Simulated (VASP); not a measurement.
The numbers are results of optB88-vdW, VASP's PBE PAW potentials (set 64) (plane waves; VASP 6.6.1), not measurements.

The input files of a VASP run:

**POSCAR**
```
Zr
1
    1.6057036257    -2.7811602084     0.0000000000
    1.6057036257     2.7811602084    -0.0000000000
   -0.0000000000    -0.0000000000     5.1746182497
Zr
2
Direct
  0.3333330000   0.6666670000   0.2500000000
  0.6666670000   0.3333330000   0.7500000000
```

KPOINTS:
```
k-points along high-symmetry lines
10
Line-mode
Reciprocal
  0.000000   0.000000   0.000000 ! GAMMA
  0.000000   0.500000   0.000000 ! M

  0.000000   0.500000   0.000000 ! M
 -0.333333   0.666667   0.000000 ! K

 -0.333333   0.666667   0.000000 ! K
  0.000000   0.000000   0.000000 ! GAMMA

  0.000000   0.000000   0.000000 ! GAMMA
  0.000000   0.000000   0.500000 ! A

  0.000000   0.000000   0.500000 ! A
  0.000000   0.500000   0.500000 ! L

  0.000000   0.500000   0.500000 ! L
 -0.333333   0.666667   0.500000 ! H

 -0.333333   0.666667   0.500000 ! H
  0.000000   0.000000   0.500000 ! A

  0.000000   0.500000   0.500000 ! L
  0.000000   0.500000   0.000000 ! M

 -0.333333   0.666667   0.500000 ! H
 -0.333333   0.666667   0.000000 ! K
```

INCAR:
```
SYSTEM = Zr
PREC = Accurate
ENCUT = 520
EDIFF = 1E-7
NELM = 100
ALGO = Normal
LREAL = .FALSE.
LASPH = .TRUE.
ISMEAR = 0
SIGMA = 0.05
GGA = BO
PARAM1 = 0.1833333333
PARAM2 = 0.22
LUSE_VDW = .TRUE.
AGGAC = 0.0
LMAXMIX = 4
LWAVE = .FALSE.
LCHARG = .FALSE.
LORBIT = 11
ICHARG = 11
```

POTCAR, in this order: Zr_sv (PBE.64 set). Program: vasp_std. Read from the step before: CHGCAR.

Output

OSZICAR:
```
       N       E                     dE             d eps       ncg     rms          rms(c)
DAV:   1     0.228612909734E+03    0.22861E+03   -0.13869E+04  2880   0.149E+03
DAV:   2     0.323067540329E+01   -0.22538E+03   -0.22315E+03  3664   0.417E+02
DAV:   3    -0.112169202273E+02   -0.14448E+02   -0.14251E+02  5432   0.781E+01
DAV:   4    -0.115377648008E+02   -0.32084E+00   -0.32070E+00  3176   0.126E+01
DAV:   5    -0.115492225050E+02   -0.11458E-01   -0.11458E-01  4520   0.148E+00
DAV:   6    -0.115492764429E+02   -0.53938E-04   -0.53938E-04  3296   0.139E-01
DAV:   7    -0.115492775590E+02   -0.11162E-05   -0.11163E-05  4648   0.151E-02
DAV:   8    -0.115492775677E+02   -0.86452E-08   -0.82801E-08  3160   0.181E-03
   1 F= -.11549278E+02 E0= -.11547665E+02  d E =-.322420E-02
```

### OUTCAR
```
 val. band max:        9.0727122314   @ k =  -0.0741   0.1481   0.0000

 cond. band min:       9.1027421363   @ k =  -0.2593   0.5185   0.0000



 k-point     1 :       0.0000    0.0000    0.0000
  band No.  band energies     occupation
      1     -39.8663      2.00000
      2     -39.7146      2.00000
      3     -18.3931      2.00000
      4     -17.5035      2.00000
      5     -17.5035      2.00000
      6     -17.3923      2.00000
      7     -17.3682      2.00000
      8     -17.3682      2.00000
      9       3.4045      2.00000
     10       5.9573      2.00000
     11       9.8512      0.00000
     12       9.8512      0.00000
     13       9.8785      0.00000
     14      10.2029      0.00000
     15      10.5178      0.00000
     16      10.5178      0.00000

 k-point     2 :       0.0000    0.0556    0.0000
  band No.  band energies     occupation
      1     -39.8626      2.00000
      2     -39.7129      2.00000
      3     -18.3835      2.00000
      4     -17.5258      2.00000
      5     -17.5107      2.00000
      6     -17.3961      2.00000
      7     -17.3914      2.00000
      8     -17.3713      2.00000
      9       3.4931      2.00000
     10       6.0396      2.00000
     11       9.5643      0.00000
     12       9.9328      0.00000
     13      10.0140      0.00000
     14      10.1165      0.00000
     15      10.4398      0.00000
     16      10.5947      0.00000

 k-point     3 :       0.0000    0.1111    0.0000
  band No.  band energies     occupation
      1     -39.8518      2.00000
      2     -39.7081      2.00000
      3     -18.3552      2.00000
      4     -17.5900      2.00000
      5     -17.5310      2.00000
      6     -17.4571      2.00000
      7     -17.4077      2.00000
      8     -17.3803      2.00000
      9       3.7513      2.00000
     10       6.2715      2.00000
     11       9.2027      0.00026
     12       9.5379      0.00000
     13      10.1752      0.00000
     14      10.1931      0.00000
...
```

The density is held fixed in this step, so its total energy and stress have no physical meaning.

Zr is a metal here: the printed "val. band max" and "cond. band min" are only the levels just below and above the Fermi level among the k-points of the path, not the edges of a gap. That Fermi level and the occupations come from the path alone, not from a uniform mesh.

The crystal is Zr in the hcp structure. It was relaxed first.
